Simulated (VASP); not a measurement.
Output of a VASP run:

### OSZICAR
```
       N       E                     dE             d eps       ncg     rms          rms(c)
DAV:   1     0.118644815559E+04    0.11864E+04   -0.38469E+04   896   0.124E+03
DAV:   2     0.992904458132E+02   -0.10872E+04   -0.10428E+04   986   0.407E+02
DAV:   3    -0.755400918920E+02   -0.17483E+03   -0.17068E+03   964   0.178E+02
DAV:   4    -0.859404399989E+02   -0.10400E+02   -0.10239E+02  1096   0.437E+01
DAV:   5    -0.862853234455E+02   -0.34488E+00   -0.34393E+00  1056   0.771E+00    0.213E+01
DAV:   6    -0.798875073171E+02    0.63978E+01   -0.12997E+01  1488   0.345E+01    0.135E+01
DAV:   7    -0.792317736155E+02    0.65573E+00   -0.22102E+00  1016   0.608E+00    0.685E+00
DAV:   8    -0.790003813975E+02    0.23139E+00   -0.48229E-01  1126   0.322E+00    0.992E-01
DAV:   9    -0.789858492279E+02    0.14532E-01   -0.79755E-02  1272   0.208E+00    0.414E-01
DAV:  10    -0.789866522822E+02   -0.80305E-03   -0.94016E-03   982   0.540E-01    0.323E-01
DAV:  11    -0.789870044422E+02   -0.35216E-03   -0.81154E-04  1320   0.124E-01    0.224E-01
DAV:  12    -0.789876812235E+02   -0.67678E-03   -0.85584E-04   954   0.141E-01    0.535E-02
DAV:  13    -0.789876667477E+02    0.14476E-04   -0.76446E-05  1104   0.464E-02    0.376E-02
DAV:  14    -0.789876696958E+02   -0.29481E-05   -0.19971E-05   884   0.159E-02    0.146E-02
DAV:  15    -0.789876723482E+02   -0.26524E-05   -0.26114E-06   832   0.860E-03    0.298E-03
DAV:  16    -0.789876723880E+02   -0.39781E-07   -0.92685E-07   578   0.667E-03
   1 F= -.78987672E+02 E0= -.78987672E+02  d E =-.793009E-16
```

File OUTCAR:
```
------------------------ aborting loop because EDIFF is reached ----------------------------------------
  FORCE on cell =-STRESS in cart. coord.  units (eV):
  Direction    XX          YY          ZZ          XY          YZ          ZX
  --------------------------------------------------------------------------------------
  Total     -108.6544962   -108.6544962   -108.6544962      0.0000000      0.0000000      0.0000000
  in kB     -843.0668277   -843.0668277   -843.0668277      0.0000000      0.0000000      0.0000000
  external PRESSURE =    -843.0668277 kB  Pullay stress =       0.0000000 kB
  volume of cell :      206.49
      direct lattice vectors                 reciprocal lattice vectors
     0.000000000  4.691252000  4.691252000    -0.106581356  0.106581356  0.106581356
     4.691252000  0.000000000  4.691252000     0.106581356 -0.106581356  0.106581356
     4.691252000  4.691252000  0.000000000     0.106581356  0.106581356 -0.106581356
 POSITION                                       TOTAL-FORCE (eV/Angst)
 -----------------------------------------------------------------------------------
      2.34563      2.34563      2.34563        -0.000000     -0.000000     -0.000000
      0.00000      0.00000      0.00000        -0.000000     -0.000000     -0.000000
      5.86407      3.51844      3.51844        -0.000000     -0.000000     -0.000000
      3.51844      3.51844      5.86407        -0.000000     -0.000000     -0.000000
      3.51844      5.86407      3.51844        -0.000000     -0.000000     -0.000000
      5.86407      5.86407      5.86407        -0.000000     -0.000000     -0.000000
      8.08537      8.08537      8.08537        -0.247496     -0.247496     -0.247496
      3.64276      5.73975      5.73975         0.247496     -0.247496     -0.247496
      5.98838      5.98838      8.08537         0.247496      0.247496     -0.247496
      5.73975      3.64276      5.73975        -0.247496      0.247496     -0.247496
      8.08537      5.98838      5.98838        -0.247496      0.247496      0.247496
      3.64276      3.64276      3.64276         0.247496      0.247496      0.247496
      5.98838      8.08537      5.98838         0.247496     -0.247496      0.247496
      5.73975      5.73975      3.64276        -0.247496     -0.247496      0.247496
 -----------------------------------------------------------------------------------
    total drift:                                0.000000      0.000000     -0.000000
  FREE ENERGIE OF THE ION-ELECTRON SYSTEM (eV)
  ---------------------------------------------------
  free  energy   TOTEN  =       -78.9876723880 eV

  energy  without entropy=      -78.9876723880  energy(sigma->0) =      -78.98767239
```
(Selected blocks of OUTCAR.)

File POSCAR:
```
CdIn2O4
1
    0.0000000000     4.6912520000     4.6912520000
    4.6912520000     0.0000000000     4.6912520000
    4.6912520000     4.6912520000     0.0000000000
Cd In O
2 4 8
Direct
  0.2500000000   0.2500000000   0.2500000000
  0.0000000000   0.0000000000   0.0000000000
  0.1250000000   0.6250000000   0.6250000000
  0.6250000000   0.6250000000   0.1250000000
  0.6250000000   0.1250000000   0.6250000000
  0.6250000000   0.6250000000   0.6250000000
  0.8617500000   0.8617500000   0.8617500000
  0.8352500000   0.3882500000   0.3882500000
  0.8617500000   0.8617500000   0.4147500000
  0.3882500000   0.8352500000   0.3882500000
  0.4147500000   0.8617500000   0.8617500000
  0.3882500000   0.3882500000   0.3882500000
  0.8617500000   0.4147500000   0.8617500000
  0.3882500000   0.3882500000   0.8352500000
```

Reconstruct the remaining input files.

Several could match; the one computed here: the input of the run itself, PBEsol GGA, plane waves, VASP's PBE PAW potentials (set 64).

### KPOINTS
```
Automatic mesh
0
Gamma
3 3 3
0.5 0.5 0.5
```

### INCAR
```
# general
SYSTEM =CdIn2O4
PREC   =Accurate
ENCUT  =240
LREAL  =Auto
LASPH  =.TRUE.

# electronic loop
EDIFF  =1E-6
NELM   =100
ALGO   =Normal
LMAXMIX=4

# smearing
ISMEAR =0
SIGMA  =0.01

# functional
GGA    =PS

# ions
ISIF   =2

# output
LWAVE  =.FALSE.
LCHARG =.FALSE.
```

POTCAR, in this order: Cd In_d O (PBE.64 set). Program: vasp_std.

At this cut-off the stress carries a Pulay error, which pulls relaxed volumes low.

The structure comes from a computed database's CdIn2O4 entry; how it stands against other phases isn't given here. The cell was not relaxed at this level. The run is one of a series of settings (ENCUT = 240 against the base run), some of them coarse on purpose.
